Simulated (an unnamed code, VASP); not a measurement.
# Cross-check of Ti9Al44O84 between VASP and the unnamed code, part 2 of 2

Aim: how closely do two programs agree when they are given the same cell, functional and k mesh? Of the first pair: The structure shown is frame 41 of the unnamed code's trajectory.

VASP 6.6.1 and the unnamed code.

So far. Step 3 (VASP: single point, PBE, pair 1): The run ends at a pressure of 5.93 GPa, with forces up to 3.0 eV/Å.

## 6. VASP: single point, PBE, pair 2

Level of this step: PBE, no spin polarisation; plane waves and PAW (Ti_sv, Al, O) (VASP).

The same cell, functional, mesh and smearing now go to VASP, with its own data sets.

File INCAR:

```
SYSTEM = Ti9Al44O84
PREC = Accurate
ENCUT = 520
EDIFF = 1E-06
NELM = 120
ISMEAR = -1
SIGMA = 0.05
LREAL = Auto
ALGO = Normal
GGA = PE
NBANDS = 467
LASPH = .TRUE.
LORBIT = 11
LWAVE = .FALSE.
LCHARG = .FALSE.
ISIF = 2
GGA_COMPAT = .FALSE.
EFERMI = MIDGAP
```

File POSCAR:

```
Ti9Al44O84
1.0
   11.4680100000      0.0000000000      0.0000000000
    0.0000000000     11.4680100000      0.0000000000
    0.0000000000      0.0000000000     11.4680100000
Ti Al O
9 44 84
Direct
    0.4503048044      0.8153899412      0.4010373203
    0.3520227136      0.5346873608      0.8244324865
    0.1464595863      0.7758364354      0.4321063550
    0.7949155956      0.4646926537      0.5540455580
    0.2653032217      0.3599142310      0.0548307858
    0.8318618487      0.7514991703      0.5405384195
    0.3419860987      0.0927972682      0.1666200152
    0.4503484040      0.5224184492      0.3438695990
    0.9808676484      0.9452032218      0.2098097229
    0.4052839159      0.6285397379      0.0723839620
    0.0081705544      0.1591470534      0.6091728207
    0.8120850958      0.5620329944      0.1947678804
    0.9421425339      0.5200379142      0.7737959768
    0.7365445269      0.0621991087      0.1779558964
    0.7287140489      0.7283739725      0.7827338832
    0.1396318978      0.7468601789      0.9271006914
    0.6012028242      0.4575074490      0.1132367342
    0.7555800876      0.5074638058      0.9305363354
    0.1856294161      0.5596350195      0.2286098460
    0.7392040991      0.9570710176      0.9544637649
    0.6422997538      0.7254964026      0.0398151031
    0.6039495954      0.1457532737      0.6148494813
    0.5111523272      0.9368408294      0.0715294109
    0.6813475049      0.9855415194      0.4318709174
    0.4030428993      0.8048214119      0.9066176259
    0.3604635852      0.7455783523      0.6443402125
    0.2395097319      0.9491010210      0.7828734017
    0.5135764618      0.3090684434      0.4763860513
    0.0088681471      0.5273364777      0.0494506022
    0.1324118134      0.0564003694      0.3692706930
[... 101 atom lines left out ...]
    0.4111175348      0.6572282375      0.9161746458
    0.0145273679      0.6150238795      0.6856377000
    0.1541331059      0.3675877506      0.5109692091
    0.5866667364      0.7747987663      0.7388989023
    0.3129488028      0.0664893037      0.8396923267
    0.3596700735      0.2716774750      0.1462677483
```

File KPOINTS:

```
Automatic mesh
0
Gamma
1 1 1
0 0 0
```

Potentials, in the order of the species: Ti_sv, Al and O (PBE family, release 64).

The run is started by

```bash
$ export OMP_NUM_THREADS=3
$ mpirun -np 1 vasp_gam
```

Log:

```text
[... set-up lines as in an earlier step ...]
 entering main loop
       N       E                     dE             d eps       ncg     rms          rms(c)
DAV:   1     0.924013471968E+04    0.92401E+04   -0.42435E+05   942   0.169E+03
DAV:   2     0.179227001902E+03   -0.90609E+04   -0.84894E+04  1078   0.455E+02
DAV:   3    -0.113887055252E+04   -0.13181E+04   -0.12951E+04  1073   0.187E+02
DAV:   4    -0.122509454875E+04   -0.86224E+02   -0.85833E+02  1308   0.488E+01
[...]
DAV:  18    -0.103311114225E+04   -0.85567E-05   -0.39189E-05  1204   0.153E-02    0.114E-02
DAV:  19    -0.103311114452E+04   -0.22706E-05   -0.10727E-05  1156   0.884E-03    0.668E-03
DAV:  20    -0.103311114510E+04   -0.57622E-06   -0.55025E-06   996   0.583E-03
   1 F= -.10331111E+04 E0= -.10331111E+04  d E =-.133382E-09
```

Parts of OUTCAR (step 6):

```text
  FREE ENERGIE OF THE ION-ELECTRON SYSTEM (eV)
  ---------------------------------------------------
  free  energy   TOTEN  =     -1033.1111450961 eV

  energy  without entropy=    -1033.1111450960  energy(sigma->0) =    -1033.11114510

[... 1 part as in an earlier step ...]
```

The run ends at a pressure of 7.31 GPa, with forces up to 3.1 eV/Å.

## 7. Comparison

Forces on 10 of the 137 atoms, those with the largest forces and the largest differences (eV/Å; atoms numbered as in POSCAR):

```
atom         unnamed x, y, z            VASP x, y, z
 Ti1   -1.717, -1.306, 0.052  -1.783, -1.311, -0.054
Al27    0.953, -2.643, 1.084    0.989, -2.703, 1.138
Al38     0.068, 1.212, 2.100     0.070, 1.225, 2.120
Al51  -0.896, -1.615, -1.369  -0.898, -1.615, -1.401
Al53   -2.009, 1.295, -0.840   -2.022, 1.314, -0.872
 O59   -2.032, 0.191, -1.287   -2.096, 0.209, -1.323
 O85    1.254, 0.531, -0.331    1.326, 0.626, -0.329
 O96  -2.232, -0.121, -0.416  -2.249, -0.120, -0.420
O108    1.179, -1.505, 1.559    1.214, -1.539, 1.650
O119    1.046, -1.242, 0.011   1.131, -1.313, -0.011
```

The forces differ by 27 meV/Å r.m.s., which is 3.4 % of the r.m.s. force of 0.786 eV/Å (both taken over all components).

## 8. The unnamed code: dynamics, PBE

One frame of this run of dynamics is then solved in both programs, so the motion causes no difference.

The structure compared here is frame 122 of the unnamed code's trajectory.

This is the run of step 2 again, met here at its other cell.

## 9. VASP: single point, PBE, pair 3

The same cell, functional, mesh and smearing now go to VASP, with its own data sets.

INCAR is that of step 6.

File POSCAR:

```
Ti9Al44O84
1.0
   11.4680100000      0.0000000000      0.0000000000
    0.0000000000     11.4680100000      0.0000000000
    0.0000000000      0.0000000000     11.4680100000
Ti Al O
9 44 84
Direct
    0.4482381860      0.8183983097      0.3817401624
    0.3478284375      0.5313737955      0.8203602892
    0.1473402971      0.7814171770      0.4323330726
    0.7879745483      0.4554844302      0.5513859859
    0.2608037489      0.3648845789      0.0627659027
    0.8294551539      0.7515427698      0.5427707161
    0.3359519219      0.0798307640      0.1671083300
    0.4545426800      0.5185729695      0.3349578523
    0.9831435445      0.9352625259      0.2149980685
    0.3962762502      0.6104633672      0.0581879507
    0.0067753690      0.1606381578      0.6079084340
    0.8177094369      0.5605331701      0.1990231958
    0.9427616474      0.5268743226      0.7811730196
    0.7357858949      0.0714073322      0.1771711047
    0.7394046570      0.7433634955      0.7899801273
    0.1478111721      0.7459620283      0.9151195369
    0.5922997974      0.4682154968      0.1094610137
    0.7530600340      0.5034875275      0.9331087085
    0.1829349643      0.5684246875      0.2266653064
    0.7472264150      0.9534260957      0.9489527826
    0.6519701326      0.7227234716      0.0501307550
    0.6117277540      0.1296388824      0.6149628401
    0.5098705006      0.9399974363      0.0721310846
    0.6706656168      0.9939300716      0.4232469278
    0.4045165639      0.7981245220      0.9105677445
    0.3654513730      0.7554928885      0.6271096729
    0.2409136372      0.9386284107      0.7792720795
    0.5212848611      0.3149195022      0.4745810302
    0.0114405202      0.5301268485      0.0453348053
    0.1266828334      0.0602807287      0.3688870170
[... 101 atom lines left out ...]
    0.4244764349      0.6473747407      0.9027459864
    0.0222096074      0.6105244066      0.6887158278
    0.1584145811      0.3671604751      0.5153204436
    0.5978020598      0.7729239859      0.7428054213
    0.3099753139      0.0610132011      0.8525367522
    0.3565134666      0.2861874030      0.1616845468
```

KPOINTS is that of step 6.

Log:

```text
[... set-up lines as in an earlier step ...]
 entering main loop
       N       E                     dE             d eps       ncg     rms          rms(c)
DAV:   1     0.919463159223E+04    0.91946E+04   -0.42468E+05   942   0.169E+03
DAV:   2     0.145970111388E+03   -0.90487E+04   -0.85085E+04  1086   0.455E+02
DAV:   3    -0.114192033897E+04   -0.12879E+04   -0.12668E+04  1081   0.186E+02
DAV:   4    -0.122390666356E+04   -0.81986E+02   -0.81624E+02  1332   0.476E+01
[...]
DAV:  18    -0.103287839623E+04   -0.71835E-05   -0.38340E-05  1260   0.170E-02    0.117E-02
DAV:  19    -0.103287839813E+04   -0.18955E-05   -0.18834E-05  1308   0.107E-02    0.751E-03
DAV:  20    -0.103287839796E+04    0.16635E-06   -0.51687E-06   980   0.549E-03
   1 F= -.10328784E+04 E0= -.10328784E+04  d E =-.145500E-08
```

Parts of OUTCAR (step 9):

```text
  FREE ENERGIE OF THE ION-ELECTRON SYSTEM (eV)
  ---------------------------------------------------
  free  energy   TOTEN  =     -1032.8783979617 eV

  energy  without entropy=    -1032.8783979603  energy(sigma->0) =    -1032.87839796
```

The run ends at a pressure of 6.13 GPa, with forces up to 3.0 eV/Å.

## 10. Differences

Forces on 10 of the 137 atoms, those with the largest forces and the largest differences (eV/Å; atoms numbered as in POSCAR):

```
atom        unnamed x, y, z           VASP x, y, z
 Ti4   2.435, -0.180, 0.351   2.534, -0.171, 0.318
 Ti6   2.125, -0.071, 0.523    2.198, 0.013, 0.572
Al18    1.100, 2.383, 0.674    1.102, 2.396, 0.681
Al31   -2.055, 1.244, 0.799   -2.081, 1.284, 0.826
Al33   -1.710, 1.878, 0.441   -1.752, 1.925, 0.431
Al51    0.855, 0.343, 2.343    0.860, 0.333, 2.348
 O67  2.152, -1.806, -0.345  2.187, -1.850, -0.354
 O78   0.026, -0.751, 0.632  -0.029, -0.846, 0.638
O113  -0.188, 2.379, -1.771  -0.183, 2.395, -1.778
O120  -0.229, 0.045, -0.702  -0.297, 0.103, -0.769
```

The forces differ by 27 meV/Å r.m.s., which is 3.3 % of the r.m.s. force of 0.808 eV/Å (both taken over all components).

## 11. Summary of results

* r.m.s. force difference (single point, PBE, pair 1): 3.1 % of the r.m.s. force
* r.m.s. force difference (single point, PBE, pair 2): 3.4 % of the r.m.s. force
* r.m.s. force difference (single point, PBE, pair 3): 3.3 % of the r.m.s. force

The r.m.s. force difference is 3.4 % of the r.m.s. force (single point, PBE, pair 2), beyond the 3 % picked in this series as the mark of a large difference. What causes the difference of the single point, PBE, pair 1 pair stays open here. What causes the difference of the single point, PBE, pair 2 pair stays open here. What causes the difference of the single point, PBE, pair 3 pair stays open here. How closely two codes agree says nothing of how well the functional describes the real material.

[Lines on the potential files, build, host, timing and source positions are cut from VASP's logs without a mark.]

[Logs are printed without paths, hosts, clocks, repeated set-up lines and the standing remarks that a program may print on its own settings, such as how far it seeks lower states.]

[Hosts, paths, dates, database ids (printed as entryN), source tags and the programs' standing remarks are cut or masked in the printed files.]

[VASP runs that did not converge can be left out without a line of their own.]
